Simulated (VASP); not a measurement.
These are PBE GGA with D4 dispersion, VASP's PBE PAW potentials (set 64) (plane waves; VASP) values and carry that method's errors.

VASP input:

POSCAR:
```
PbF2
1.0
  0.0000000000   2.9950618264   2.9950618264
  2.9950618264   0.0000000000   2.9950618264
  2.9950618264   2.9950618264   0.0000000000
Pb F
1 2
direct
  0.0000000000   0.0000000000   0.0000000000
  0.2500000000   0.2500000000   0.2500000000
  0.7500000000   0.7500000000   0.7500000000
```

### INCAR
```
SYSTEM = PbF2
PREC = Accurate
ENCUT = 520
EDIFF = 1E-6
NELM = 100
ALGO = Normal
LREAL = .FALSE.
LASPH = .TRUE.
ISMEAR = 0
SIGMA = 0.05
GGA = PE
IVDW = 13
LMAXMIX = 4
LWAVE = .FALSE.
LCHARG = .FALSE.
IBRION = 2
ISIF = 3
NSW = 60
EDIFFG = -0.02
```

**KPOINTS**
```
Automatic mesh
0
Gamma
6 6 6
0 0 0
```

POTCAR, in this order: Pb_d F (PBE.64 set). Program: vasp_std.

Task: What will the output report for the number of irreducible k-points (NKPTS), largest plane-wave count, number of space-group operations, FFT grid (NGX, NGY, NGZ)?

Result: 
| Item | Result |
|---|---|
| number of irreducible k-points (NKPTS) | 16 |
| largest plane-wave count | 1464 |
| number of space-group operations | 48 |
| FFT grid (NGX, NGY, NGZ) | 32 × 32 × 32 |

The compound is PbF2 in the fluorite structure, the β form. It was relaxed first. The start is the result of an earlier pass.
